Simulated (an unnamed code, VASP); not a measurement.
# Cross-check of Te2Pt between VASP and the unnamed code, part 2 of 2

One calculation is typed for both programs; each brings its own data sets. How far apart do they land? The cell is taken from a series of runs on this material, whose earlier steps may have relaxed, scaled, displaced or heated it; both programs get it as it stands.

VASP 6.6.1 and the unnamed code.

So far: Starting point; VASP: zone-centre phonons, LDA.

## 3. The unnamed code: zone-centre phonons, LDA

Level of this step: the unnamed code beside VASP: Kohn-Sham DFT, plane waves, LDA (unnamed code).

The unnamed code runs on its PAW soft_1 files.

The same cell, functional (in two slightly different forms) and mesh now go to the unnamed code, which takes its cutoff from its data sets.

Contents of input.yaml:

```yaml
crystal:
  lattice:
    - [4.1343741478, 0.0, 0.0]
    - [-2.0671870739, 3.5804730408, 0.0]
    - [0.0, 0.0, 30.424]
  atoms:
    - { symbol: Pt, position: [0.0, 0.0, 0.328687878] }
    - { symbol: Te, position: [0.3333333333, 0.6666666667, 0.3704695278] }
    - { symbol: Te, position: [0.6666666667, 0.3333333333, 0.2869062282] }
  periodic: [true, true, false]
kpoints:
  mp_grid: { grid: [9, 9, 1] }
hamiltonian:
  xc: lda
  pseudopotentials: { kind: paw, paw: { folder: soft_1 }, xc_functional: pbe }
scf:
  occupations: { method: fixed }
output:
  eigenvalues: true
phonons:
  method: dfpt
```

Command:

```
> dft run input.yaml --threads 4 --pin off --max-ram 16384MiB --backend cpu --events-out ev --progress --plain --runs-dir out
```

Numbers of over 12 decimals in the logs are rounded to 6 here.

The program printed:

```text
Warning: crystal.symmetry: narrowed to the stabiliser of the run's FFT grids — unitary ops 12 → 6. A phonons.method: dfpt run fills in the rows of the dynamical matrix that it does not solve by its symmetry operations, which is exact only for operations that map its FFT grids onto themselves: filled in by any other, the frequencies could depend on the order in which like atoms are typed, or, by more than the grids' own error, on where the crystal sits among the grids' points. Excluded: 6 operations. The run can therefore solve more perturbations, solve them on more k-points, or both, and cost more. [rest of the remark cut]
Engine: dft, aarch64-unknown-linux-gnu
Pseudopotentials: kind: paw
Pseudopotential: Pt, paw, valence charge 18, recommended cutoff 420 eV (normal), soft_1/Pt.paw
Pseudopotential: Te, paw, valence charge 16, recommended cutoff 420 eV (normal), soft_1/Te.paw
Functional definition: SPW92
  exchange = slater_x
  correlation = pw_c
Crystal: 3 atoms, lattice volume = 450.367 Å³
Basis set: ecut = 420 eV, 8645 PW (Γ), exchange–correlation on 60×60×432 points (8 copies of the dense FFT grid, shifted against one another)
Bands: 30, of which v1, the nominal top of the filled ones, is band 25 counted from 1 (24 counted from 0)
Symmetry: 12 space group operations
k-points: 25 of 81 (irreducible under 2 space group operations, time reversal used)
Non-local potential: Pt, projectors of the file, l = 0: 3, l = 1: 2, l = 2: 2, l = 3: 1
Non-local potential: Te, projectors of the file, l = 0: 2, l = 1: 2, l = 2: 2, l = 3: 1
PAW form: soft (Blöchl's): semilocal exchange-correlation on the pseudo side does not see the compensation charge
PAW frozen core: Pt, regenerated for the run's functional, and the local potential with it (the file was generated under x = pbe(κ = 0.804, μ = 0.219515), c = pbe(β = 0.066725))
PAW frozen core: Te, regenerated for the run's functional, and the local potential with it (the file was generated under x = pbe(κ = 0.804, μ = 0.219515), c = pbe(β = 0.066725))
PAW one-centre angular grid: Pt, 590 points (default); XC on 64 Gauss nodes
PAW one-centre angular grid: Te, 590 points (default); XC on 64 Gauss nodes
Initial density: superposition of atomic densities (neutral atoms: chi_scale 0, normalization atom)
Initial wavefunctions: pseudopotential atomic-orbital guess
Functional: x = slater, c = lda
SCF iter   1: F=—  HF=-25902.055870 eV  |F-HF|=—  |Δ(HF+E_count)|=         —  Δρ=2.41e-2  dr2=2.52e0  ethr=3.10e-3  ⟨swp⟩=7.4  Hψ=3444  notcnv=0  defer=73
preconditioner: auto → Resta (q_TF=auto, 1.891 Å⁻¹)  ε∞=2.0  [insulator: Δε(μ)=0.923 eV  Ē_g=8.348 eV  n_scr=60 (ndim 8)  ℏωp=8.2 eV  f_vac=0.781  ε∞_Penn≈2.0  vacuum switching on, ρ_ref=5.1e-3 e/Å³]
SCF iter   2: F=—  HF=-25901.889375 eV  |F-HF|=—  |Δ(HF+E_count)|=   1.66e-1  Δρ=1.45e-2  dr2=2.08e0  ethr=3.10e-3  ⟨swp⟩=4.0  Hψ=1952  notcnv=0  defer=75
SCF iter   3: F=—  HF=-25901.518161 eV  |F-HF|=—  |Δ(HF+E_count)|=   3.71e-1  Δρ=6.38e-3  dr2=9.99e-2  ethr=3.10e-3  ⟨swp⟩=3.1  Hψ=1363  notcnv=0  defer=75
SCF iter   4: F=—  HF=-25901.487066 eV  |F-HF|=—  |Δ(HF+E_count)|=   3.11e-2  Δρ=7.04e-4  dr2=1.34e-3  ethr=2.00e-4  ⟨swp⟩=3.1  Hψ=1421  notcnv=0  defer=75
SCF iter   5: F=—  HF=-25901.487040 eV  |F-HF|=—  |Δ(HF+E_count)|=   2.57e-5  Δρ=1.93e-4  dr2=1.11e-4  ethr=2.68e-6  ⟨swp⟩=3.6  Hψ=1782  notcnv=0  defer=75
SCF iter   6: F=—  HF=-25901.487034 eV  |F-HF|=—  |Δ(HF+E_count)|=   6.11e-6  Δρ=4.92e-5  dr2=1.05e-5  ethr=2.22e-7  ⟨swp⟩=4.0  Hψ=1840  notcnv=0  defer=75
SCF iter   7: F=—  HF=-25901.487026 eV  |F-HF|=—  |Δ(HF+E_count)|=   7.85e-6  Δρ=8.52e-6  dr2=5.59e-7  ethr=2.11e-8  ⟨swp⟩=3.6  Hψ=1641  notcnv=0  defer=75
SCF iter   8: F=—  HF=-25901.487130 eV  |F-HF|=—  |Δ(HF+E_count)|=   1.04e-4  Δρ=3.01e-6  dr2=6.25e-8  ethr=1.12e-9  ⟨swp⟩=3.0  Hψ=1543  notcnv=0  defer=73
SCF iter   9: F=—  HF=-25901.487130 eV  |F-HF|=—  |Δ(HF+E_count)|=  1.20e-10  Δρ=5.05e-7  dr2=1.07e-9  ethr=1.25e-10  ⟨swp⟩=3.8  Hψ=1682  notcnv=0  defer=73
SCF iter  10: F=-25901.487130 eV  HF=-25901.487130 eV  |F-HF|=1.67e-10  |Δ(HF+E_count)|=   1.65e-9  Δρ=7.09e-8  dr2=2.33e-11  ethr=1.00e-12  ⟨swp⟩=30.8  Hψ=8466  notcnv=0
SCF 1 converged in 10 iterations: F = -25901.487130 eV  dr2 = 2.33e-11
  greatest PAW one-centre occupation: 1.000 electrons in one spin orbital (limit 2), on the Pt atom at site 0 (counted from 0), in its partial waves of l = 0
DFPT response loops at Γ: preconditioner auto → none (the input reference at scf.mixing.eps_inf says where Resta's filter doesn't serve); β = 0.50; Broyden in place of MSR1
SCF converged after 10 iterations
Free energy (F): -25901.487130 eV
Harris-Foulkes:  -25901.487130 eV  (|F-HF|=1.67e-10)
Internal energy: -25901.487130 eV  (E = F + TS)
E sigma→0 (E₀):  -25901.487130 eV
Fermi energy:    -5.023044 eV
--- Per-component energies (eV) ---
  E_band       = -1608.903604
  E_kinetic    = 942.949210
  E_local      = -101551.692204  (includes V_loc(G=0)·N_el)
  E_nonlocal   = 352.468295
  E_hartree    = 50121.369778
  E_xc         = -474.532903
  E_vxc        = -475.621365  (∫ρ·V_xc dr)
  E_paw        = -18243.814773  (= ΣΔE_a)
  E_vpaw       = -1119.747983  (= ΣTr[D̂ρ^β])
  E_aug_tail   = 0.001198  (compensation charges beyond the density's cutoff)
  E_ewald      = 42949.943077
  E_core_change = 1.821192  (= ΣΔE_core)
  E_smearing   = -0.000000  (= −TS)
  E_closure    = 0.000000  (closes the sum)
  Σ components = -25901.487130   (vs F -25901.487130, Δ=0.00e0)
--- Band table (eV; the first three rows and the last of 25) ---
  k-point 0: bands = [... 21 lower, -6.7106, -5.5828, -5.3457, -5.3457, -2.9127, -2.9127, -1.3679 (-1.3679°), -1.1634, ... 1 higher]
  k-point 1: bands = [... 21 lower, -7.0542, -5.6762, -5.4903, -5.3477, -3.6203, -3.0435, -0.9115 (-0.9116°), -0.7234, ... 1 higher]
  k-point 2: bands = [... 21 lower, -7.6528, -6.2370, -5.9810, -5.0262, -4.4548, -3.1313, -1.2076 (-1.2076°), -0.2042, ... 1 higher]
  k-point 24: bands = [... 21 lower, -8.1049, -7.1246, -6.9222, -5.6561, -4.0905, -3.5722, -0.6558, 0.2227, ... 1 higher]
  ° read free of the cell's end (the report's vacuum.weakly_bound_levels)
--- Phonons (Γ-DFPT): 6 representative perturbations + reference, on 25 of 81 k-points (Σ response iterations 26) ---
  ASR residual: 2.503e-4 → 0.000e0 eV/Å²; symmetrization residual: 1.401e-4 eV/Å²
  The last average, over the group as it would stand without the narrowing to the FFT grids, took up to 9.699e-6 eV/Å² of the zone centre's force constants
  ASR residual per site (eV/Å²): 2.50e-4 1.06e-4 1.23e-4
  Γ frequencies (cm⁻¹): 0.00 0.00 0.00 126.58 126.58 149.30 155.29 155.29 171.91
  non-analytic LO–TO correction: not included (Born effective charges unavailable; polar crystals: no LO–TO splitting at Γ)
```

The job ended after 77 s (4 threads of Arm Neoverse V2, shared host; peak memory 1.4 GiB).

In the SCF lines HF is the Harris–Foulkes energy and dr2 the Hartree energy of the density residual, in eV; the loop may stop once dr2 is under the threshold and the program's other checks hold. Hψ counts applications of the Hamiltonian.

## 4. Differences

Known differences besides the potentials themselves: fixed occupations in the unnamed code, narrow Gaussian smearing in VASP; the unnamed code cuts the interaction across the vacuum, VASP repeats the sheet without a dipole correction; the data sets hold 50 valence electrons in the unnamed code (on its PAW soft_1 files) and 22 in VASP; the cutoff is 420 eV in the unnamed code and 500 eV in VASP; VASP's log shows a relativistic correction to its local exchange, the unnamed code's none. Total energies have different zeros and are not compared.

The two programs side by side:

```tsv
quantity	unnamed code	VASP	difference
optical mode 1 to 2 (cm⁻¹)	126.6	126.9	-0.22 %
optical mode 3 (cm⁻¹)	149.3	149.6	-0.22 %
optical mode 4 to 5 (cm⁻¹)	155.3	155.4	-0.09 %
optical mode 6 (cm⁻¹)	171.9	172.0	-0.07 %
```

Modes are paired by rising frequency, not by their patterns, so a pair may set unlike modes beside each other; they are those without the splitting of longitudinal modes. Where the cell holds vacuum, a pressure given here is an average over it and none of the material.

## 5. What came out

```json
{"r.m.s. difference of the optical zone-centre modes, each program's sorted by frequency (zone-centre phonons, LDA)": "0.23 cm⁻¹"}
```

What this shows: The r.m.s. difference of the optical zone-centre modes, each program's sorted by frequency is 0.23 cm⁻¹ (zone-centre phonons, LDA). The data sets hold unlike numbers of valence electrons (50 in the unnamed code and 22 in VASP), so part of the differences may come from the potentials. How closely two codes agree says nothing of how well the functional describes the real material.

[Lines on the potential files, build, host, timing and source positions are cut from VASP's logs without a mark.]

[Logs are printed without paths, hosts, clocks, repeated set-up lines and the standing remarks that a program may print on its own settings, such as how far it seeks lower states.]

[Hosts, paths, dates, database ids (printed as entryN), source tags and the programs' standing remarks are cut or masked in the printed files.]

[VASP runs that did not converge can be left out without a line of their own.]
